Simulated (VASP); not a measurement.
# Sr2IrO6 (Fm-3m) in VASP: single point with PBEsol

Aim: the single point of Sr2IrO6 with PBEsol.

Program: VASP 6.6.1. These are calculated values, not measurements. Logs are shortened: lines on timing, memory, paths and dates and some standing lists are left out, and cuts for length are marked.

### 1 The cell of the first run

The structure is cubic, space group Fm-3m (No. 225). The conventional cell has a = 7.768 Å, b = 7.768 Å, c = 7.768 Å, α = 90.00°, β = 90.00°, γ = 90.00°. Sr (site symmetry -43m) has 12 O at 2.75 Å and 4 Ir at 3.36 Å within 3.6 Å. Ir (site symmetry m-3m) has 6 O at 1.86 Å within 2.5 Å. Within 2.5 Å of O (site symmetry 4mm) lie 1 Ir at 1.86 Å.

### 2 Single point, PBEsol, collinear spin

The input, INCAR:

```
SYSTEM = Sr2IrO6
PREC = Accurate
ENCUT = 520
EDIFF = 1E-6
ISMEAR = 0
SIGMA = 0.05
LREAL = .FALSE.
LASPH = .TRUE.
NELM = 150
ALGO = Normal
ISIF = 2
LWAVE = .FALSE.
LCHARG = .FALSE.
ISPIN = 2
MAGMOM = 0 0 0.5 0 0 0 0 0 0
LORBIT = 11
LMAXMIX = 4
GGA = PS
NBANDS = 46
```

The input, KPOINTS:

```
regular mesh
0
G
  6 6 6
  0 0 0
```

The input, POSCAR:

```
Sr2IrO6
1.0
    0.0000000000      3.8841396402      3.8841396402
    3.8841396402      0.0000000000      3.8841396402
    3.8841396402      3.8841396402      0.0000000000
Sr Ir O
2 1 6
Direct
    0.7500000000      0.7500000000      0.7500000000
    0.2500000000      0.2500000000      0.2500000000
    0.5000000000      0.5000000000      0.5000000000
    0.7400393035      0.7400393035      0.2599606965
    0.7400393035      0.2599606965      0.7400393035
    0.2599606965      0.7400393035      0.2599606965
    0.7400393035      0.2599606965      0.2599606965
    0.2599606965      0.2599606965      0.7400393035
    0.2599606965      0.7400393035      0.7400393035
```

Potentials or basis: VASP PAW PBE potentials, release 64 (Sr_sv, Ir, O).

On the command line:

```sh
$ cat potpaw_PBE.64/Sr_sv/POTCAR potpaw_PBE.64/Ir/POTCAR potpaw_PBE.64/O/POTCAR > POTCAR
$ mpirun -np 1 vasp_std > vasp.out
```

OUTCAR:

```text
SYSTEM = Sr2IrO6
   PREC = Accurate
   ENCUT = 520
   EDIFF = 1E-6
   ISMEAR = 0
   LREAL = .FALSE.
   LASPH = .TRUE.
   NELM = 150
   ISIF = 2
   ISPIN = 2
   LORBIT = 11
   GGA = PS

 ion  position               nearest neighbor table
   1  0.750  0.750  0.750-   6 2.75   8 2.75   9 2.75   5 2.75   7 2.75   8 2.75   4 2.75   6 2.75
                             7 2.75   4 2.75   5 2.75   9 2.75   3 3.36   3 3.36   3 3.36   3 3.36
   2  0.250  0.250  0.250-   6 2.75   7 2.75   8 2.75   5 2.75   8 2.75   9 2.75   4 2.75   6 2.75
                             9 2.75   4 2.75   5 2.75   7 2.75   3 3.36   3 3.36   3 3.36   3 3.36
   3  0.500  0.500  0.500-   4 1.86   5 1.86   6 1.86   7 1.86   8 1.86   9 1.86   2 3.36   2 3.36
                             1 3.36   2 3.36   2 3.36   1 3.36   1 3.36   1 3.36
   4  0.740  0.740  0.260-   3 1.86   2 2.75   1 2.75   2 2.75   1 2.75
   5  0.740  0.260  0.740-   3 1.86   2 2.75   1 2.75   2 2.75   1 2.75
   6  0.260  0.740  0.260-   3 1.86   2 2.75   2 2.75   1 2.75   1 2.75
   7  0.740  0.260  0.260-   3 1.86   2 2.75   2 2.75   1 2.75   1 2.75
   8  0.260  0.260  0.740-   3 1.86   2 2.75   2 2.75   1 2.75   1 2.75
   9  0.260  0.740  0.740-   3 1.86   2 2.75   1 2.75   2 2.75   1 2.75

  LATTYP: Found a face centered cubic cell.
 ALAT       =     7.7682792804

  Lattice vectors:

 A1 = (   0.0000000000,   3.8841396402,   3.8841396402)
 A2 = (   3.8841396402,   0.0000000000,   3.8841396402)
 A3 = (   3.8841396402,   3.8841396402,   0.0000000000)

Analysis of symmetry for initial positions (statically):
=====================================================================
 Subroutine PRICEL returns:
 Original cell was already a primitive cell.

 Routine SETGRP: Setting up the symmetry group for a
 face centered cubic supercell.

 Subroutine GETGRP returns: Found 48 space group operations
 (whereof 48 operations were pure point group operations)
 out of a pool of 48 trial point group operations.

The static configuration has the point symmetry O_h .

Analysis of symmetry for dynamics (positions and initial velocities):
=====================================================================
 Subroutine PRICEL returns:
 Original cell was already a primitive cell.

 Routine SETGRP: Setting up the symmetry group for a
 face centered cubic supercell.

 Subroutine GETGRP returns: Found 48 space group operations
 (whereof 48 operations were pure point group operations)
 out of a pool of 48 trial point group operations.

The dynamic configuration has the point symmetry O_h .

Analysis of structural, dynamic, and magnetic symmetry:
=====================================================================
 Subroutine PRICEL returns:
 Original cell was already a primitive cell.

 Routine SETGRP: Setting up the symmetry group for a
 face centered cubic supercell.

 Subroutine GETGRP returns: Found 48 space group operations
 (whereof 48 operations were pure point group operations)
 out of a pool of 48 trial point group operations.

The overall configuration has the point symmetry O_h .

 Subroutine INISYM returns: Found 48 space group operations
 (whereof 48 operations are pure point group operations),
 and found     1 'primitive' translations

----------------------------------------------------------------------------------------

                                     Primitive cell

  volume of cell :     117.1965

  direct lattice vectors                    reciprocal lattice vectors
     0.000000000  3.884139640  3.884139640    -0.128728637  0.128728637  0.128728637
     3.884139640  0.000000000  3.884139640     0.128728637 -0.128728637  0.128728637
     3.884139640  3.884139640  0.000000000     0.128728637  0.128728637 -0.128728637

  length of vectors
     5.493002957  5.493002957  5.493002957     0.222964539  0.222964539  0.222964539

  position of ions in fractional coordinates (direct lattice)
     0.750000000  0.750000000  0.750000000
     0.250000000  0.250000000  0.250000000
     0.500000000  0.500000000  0.500000000
     0.740039303  0.740039303  0.259960697
     0.740039303  0.259960697  0.740039303
     0.259960697  0.740039303  0.259960697
     0.740039303  0.259960697  0.259960697
     0.259960697  0.259960697  0.740039303
     0.259960697  0.740039303  0.740039303

  ion indices of the primitive-cell ions
   primitive index   ion index
                 1           1
                 2           2
                 3           3
                 4           4
                 5           5
                 6           6
                 7           7
                 8           8
                 9           9

----------------------------------------------------------------------------------------

 KPOINTS: regular mesh

Automatic generation of k-mesh.
 Grid dimensions read from file:
 generate k-points for:    6    6    6

 Generating k-lattice:

  Cartesian coordinates                     Fractional coordinates (reciprocal lattice)
    -0.021454773  0.021454773  0.021454773     0.166666667  0.000000000  0.000000000
     0.021454773 -0.021454773  0.021454773     0.000000000  0.166666667  0.000000000
     0.021454773  0.021454773 -0.021454773     0.000000000  0.000000000  0.166666667

  Length of vectors
     0.037160756  0.037160756  0.037160756

  Shift w.r.t. Gamma in fractional coordinates (k-lattice)
     0.000000000  0.000000000  0.000000000

 Subroutine IBZKPT returns following result:
 ===========================================

 Found     16 irreducible k-points:

 Following reciprocal coordinates:
            Coordinates               Weight
  0.000000  0.000000  0.000000      1.000000
  0.166667  0.000000  0.000000      8.000000
  0.333333  0.000000  0.000000      8.000000
  0.500000  0.000000  0.000000      4.000000
  0.166667  0.166667  0.000000      6.000000
  0.333333  0.166667  0.000000     24.000000
[... 8 lines left out ...]
 -0.333333  0.333333  0.166667     24.000000
 -0.333333  0.500000  0.166667     12.000000
   k-points           NKPTS =     16   k-points in BZ     NKDIM =     16   number of bands    NBANDS=     46
   number of dos      NEDOS =    301   number of ions     NIONS =      9
   total plane-waves  NPLWV =  74088
   dimension x,y,z NGX =    42 NGY =   42 NGZ =   42
   dimension x,y,z NGXF=    84 NGYF=   84 NGZF=   84
   ions per type =               2   1   6
   NGX,Y,Z   is equivalent  to a cutoff of  12.71, 12.71, 12.71 a.u.
   NGXF,Y,Z  is equivalent  to a cutoff of  25.42, 25.42, 25.42 a.u.
 SYSTEM =  Sr2IrO6
   PREC   = accura    normal or accurate (medium, high low for compatibility)
   ISTART =      0    job   : 0-new  1-cont  2-samecut
   ICHARG =      2    charge: 1-file 2-atom 10-const
   ISPIN  =      2    spin polarized calculation?
   LNONCOLLINEAR =      F non collinear calculations
   LSORBIT =      F    spin-orbit coupling
   LASPH  =      T    aspherical Exc in radial PAW
   ENCUT  =  520.0 eV  38.22 Ry    6.18 a.u.  10.21 10.21 10.21*2*pi/ulx,y,z
   NELM   =    150;   NELMIN=  2; NELMDL= -5     # of ELM steps
   EDIFF  = 0.1E-05   stopping-criterion for ELM
   LREAL  =      F    real-space projection
   EDIFFG = 0.1E-04   stopping-criterion for IOM
   NSW    =      0    number of steps for IOM
   IBRION =     -1    ionic relax: 0-MD 1-quasi-New 2-CG
   NFREE  =      0    steps in history (QN), initial steepest desc. (CG)
   ISIF   =      2    stress and relaxation
   ISYM   =      2    0-nonsym 1-usesym 2-fastsym
   POTIM  = 0.5000    time-step for ionic-motion
   TEBEG  =    0.0;   TEEND  =   0.0 temperature during run
   PSTRESS=    0.0 pullay stress
   NELECT =      65.0000    total number of electrons
   NUPDOWN=      -1.0000    fix difference up-down
   EMIN   =  10.00;   EMAX   =-10.00  energy-range for DOS
   EFERMI =   0.00;   METHOD = LEGACY
   ISMEAR =     0;   SIGMA  =   0.05  broadening in eV -4-tet -1-fermi 0-gaus
   EFERMI_NEDOS =   21; number of points for ismear=-14 and -15
   IALGO  =     38    algorithm
   IMIX   =      4    mixing-type and parameters
     AMIX     =   0.40;   BMIX     =  1.00
     AMIX_MAG =   1.60;   BMIX_MAG =  1.00
  volume/ion in A,a.u.               =      13.02        87.88
  Fermi-wavevector in a.u.,A,eV,Ry     =   1.345058  2.541792 24.615414  1.809182
  Thomas-Fermi vector in A             =   2.473002
   LORBIT       =     11    0 simple, 1 ext, 2 COOP (PROOUT), +10 PAW based schemes
   GGA     = PS    functional components
   LHFCALC =     F    Hartree Fock is set to
   AEXX    =    0.0000 exact exchange contribution
   IVDW    =     0    specifies the selected vdW correction
   LEPSILON=     F    determine dielectric tensor
   LRPA    =     F    only Hartree local field effects (RPA)
 spin polarized calculation
 Gauss-broadening in eV      SIGMA  =   0.05
  energy-cutoff  :      520.00
  volume of cell :      117.20
 maximum number of plane-waves:      3173
 NGX is ok and might be reduce to    42
   NGX = 21   NGY = 21   NGZ = 21

 number of electron      64.9999995 magnetization       0.0171166

 Free energy of the ion-electron system (eV)
  ---------------------------------------------------
  ext. energy  EPLUGINS =         0.00000000
  ---------------------------------------------------
  free energy    TOTEN  =       -58.83066490 eV

  energy without entropy =      -58.82219623  energy(sigma->0) =      -58.82643056

 E-fermi :   2.7141     XC(G=0): -10.9659

 val. band max:        2.7101910847   @ k =  -0.3333   0.3333   0.0000
 cond. band min:       2.7148682044   @ k =  -0.3333   0.3333   0.0000
 fundamental gap:      0.0046771197
 Fermi energy:         2.7140928867

 spin component 1

 k-point     1 :       0.0000    0.0000    0.0000
  band No.  band energies     occupation
      1     -30.3426      1.00000
      2     -30.2753      1.00000
      3     -15.9572      1.00000
      4     -14.9131      1.00000
      5     -14.9131      1.00000
      6     -14.1931      1.00000
[... 36 lines left out ...]
     43       9.5924      0.00000
     44      10.6255      0.00000
[... 663 lines left out ...]
      3     -16.0389      1.00000
      4     -15.3067      1.00000
      5     -14.9554      1.00000
      6     -14.5170      1.00000
[... 36 lines left out ...]
     43      11.4119      0.00000
     44      11.5136      0.00000
 Fermi energy:         2.7140928867

 spin component 2

 k-point     1 :       0.0000    0.0000    0.0000
  band No.  band energies     occupation
      1     -30.3425      1.00000
      2     -30.2752      1.00000
      3     -15.9555      1.00000
      4     -14.9112      1.00000
      5     -14.9112      1.00000
      6     -14.1912      1.00000
[... 36 lines left out ...]
     43       9.5931      0.00000
     44      10.6260      0.00000
[... 663 lines left out ...]
      3     -16.0373      1.00000
      4     -15.3049      1.00000
      5     -14.9534      1.00000
      6     -14.5154      1.00000
[... 36 lines left out ...]
     43      11.4126      0.00000
     44      11.5146      0.00000
 [bands above 44 left out]

------------------------ aborting loop because EDIFF is reached ----------------------------------------

  FORCE on cell =-STRESS in cart. coord.  units (eV):
  Direction    XX          YY          ZZ          XY          YZ          ZX
  --------------------------------------------------------------------------------------
  -------------------------------------------------------------------------------------
  Total        1.6187385      1.6187385      1.6187385     -0.0000000     -0.0000000     -0.0000000
  in kB       22.1295593     22.1295593     22.1295593     -0.0000000     -0.0000000     -0.0000000
  external PRESSURE =      22.1295593 kB  Pullay stress =       0.0000000 kB

 VOLUME and BASIS-vectors are now :
 -----------------------------------------------------------------------------
  energy-cutoff  :      520.00
  volume of cell :      117.20
      direct lattice vectors                 reciprocal lattice vectors
     0.000000000  3.884139640  3.884139640    -0.128728637  0.128728637  0.128728637
     3.884139640  0.000000000  3.884139640     0.128728637 -0.128728637  0.128728637
     3.884139640  3.884139640  0.000000000     0.128728637  0.128728637 -0.128728637

 POSITION                                       TOTAL-FORCE (eV/Angst)
 -----------------------------------------------------------------------------------
      5.82621      5.82621      5.82621        -0.000000     -0.000000      0.000000
      1.94207      1.94207      1.94207        -0.000000     -0.000000      0.000000
      3.88414      3.88414      3.88414        -0.000000     -0.000000      0.000000
      3.88414      3.88414      5.74883        -0.000000     -0.000000      0.395211
      3.88414      5.74883      3.88414        -0.000000      0.395211      0.000000
      3.88414      2.01945      3.88414        -0.000000     -0.395211      0.000000
      2.01945      3.88414      3.88414        -0.395211     -0.000000      0.000000
      3.88414      3.88414      2.01945        -0.000000     -0.000000     -0.395211
      5.74883      3.88414      3.88414         0.395211     -0.000000      0.000000
 -----------------------------------------------------------------------------------
    total drift:                               -0.000000     -0.000000      0.000000

  FREE ENERGIE OF THE ION-ELECTRON SYSTEM (eV)
  ---------------------------------------------------
  free  energy   TOTEN  =       -58.8306648990 eV

  energy  without entropy=      -58.8221962300  energy(sigma->0) =      -58.82643056

 total charge

# of ion       s       p       d       tot
------------------------------------------
    1        1.995   5.745   0.189   7.929
    2        1.995   5.745   0.189   7.929
    3        0.837   1.420   6.611   8.868
    4        1.583   3.363   0.000   4.946
    5        1.583   3.363   0.000   4.946
    6        1.583   3.363   0.000   4.946
    7        1.583   3.363   0.000   4.946
    8        1.583   3.363   0.000   4.946
    9        1.583   3.363   0.000   4.946
--------------------------------------------------
tot         14.324  33.088   6.989  54.402

 magnetization (x)

# of ion       s       p       d       tot
------------------------------------------
    1        0.000   0.000   0.000   0.000
    2        0.000   0.000   0.000   0.000
    3        0.000   0.000   0.007   0.007
    4        0.000   0.001   0.000   0.001
    5        0.000   0.001   0.000   0.001
    6        0.000   0.001   0.000   0.001
    7        0.000   0.001   0.000   0.001
    8        0.000   0.001   0.000   0.001
    9        0.000   0.001   0.000   0.001
--------------------------------------------------
tot          0.000   0.006   0.007   0.013
```

Run time: 4.3 min. Hardware: 1 thread of Intel Xeon Platinum 8259CL at 2.50GHz (Skylake/Cascade Lake), shared host; peak memory 0.38 GiB.

What came out:

```
Free energy                                           : -58.8307 eV
Pressure                                              : 2.2 GPa
Largest force                                         : 0.395 eV/Å
Net moment                                            : 0.02 μB per cell
Valence electrons inside the program's atomic spheres : Sr 7.93; Ir 8.87; O 4.95
```

Forces in eV/Å, atoms in the order of the input:
```
Sr   0.000  0.000  0.000
Sr   0.000  0.000  0.000
Ir   0.000  0.000  0.000
O    0.000  0.000  0.395
O    0.000  0.395  0.000
O    0.000 -0.395  0.000
O   -0.395  0.000  0.000
O    0.000  0.000 -0.395
O    0.395  0.000  0.000
```

Caveat: the PAW data sets were made with another functional, which shifts forces and pressure a little; spin-orbit coupling is left out, which moves the levels of the heavy elements.
